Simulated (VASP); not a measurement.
OSZICAR of a VASP run on CsCl (CsCl type):

**OSZICAR**
```
       N       E                     dE             d eps       ncg     rms          rms(c)
DAV:   1     0.949688940534E+02    0.94969E+02   -0.71941E+03   480   0.117E+03
DAV:   2    -0.155781148165E+01   -0.96527E+02   -0.91460E+02   780   0.190E+02
DAV:   3    -0.761519982161E+01   -0.60574E+01   -0.60350E+01   612   0.542E+01
DAV:   4    -0.767428676532E+01   -0.59087E-01   -0.59072E-01   552   0.652E+00
DAV:   5    -0.767513764563E+01   -0.85088E-03   -0.85083E-03   620   0.780E-01    0.225E+00
DAV:   6    -0.734688586324E+01    0.32825E+00   -0.58143E-01   540   0.446E+00    0.170E+00
DAV:   7    -0.730137539054E+01    0.45510E-01   -0.15189E-01   656   0.223E+00    0.905E-01
DAV:   8    -0.729500945563E+01    0.63659E-02   -0.10618E-02   560   0.747E-01    0.123E-01
DAV:   9    -0.729448765861E+01    0.52180E-03   -0.15793E-03   652   0.254E-01    0.102E-01
DAV:  10    -0.729450524471E+01   -0.17586E-04   -0.12770E-04   564   0.899E-02    0.161E-02
DAV:  11    -0.729450855448E+01   -0.33098E-05   -0.78394E-06   608   0.220E-02    0.378E-03
DAV:  12    -0.729450836979E+01    0.18469E-06   -0.38308E-06   564   0.120E-02    0.221E-03
DAV:  13    -0.729450826836E+01    0.10143E-06   -0.24372E-07   572   0.333E-03    0.885E-04
DAV:  14    -0.729450823855E+01    0.29810E-07   -0.13392E-07   380   0.222E-03
   1 F= -.72945082E+01 E0= -.72945082E+01  d E =-.598511E-18
```

Q: Which electronic solver shows in the log?

A: It is blocked Davidson (ALGO = Normal, or the opening steps of other solvers). The INCAR had ALGO = Normal.

Q: Can the final energy be trusted as converged?

A: Self-consistency was reached. It stopped with EDIFF = 1E-7, NELM = 100 (LDA (Ceperley-Alder, Perdew-Zunger), plane waves, VASP's LDA PAW potentials (set 64)).

The compound is CsCl in the CsCl type structure. This cell is one point of a volume scan, at 1.06 of the reference volume.
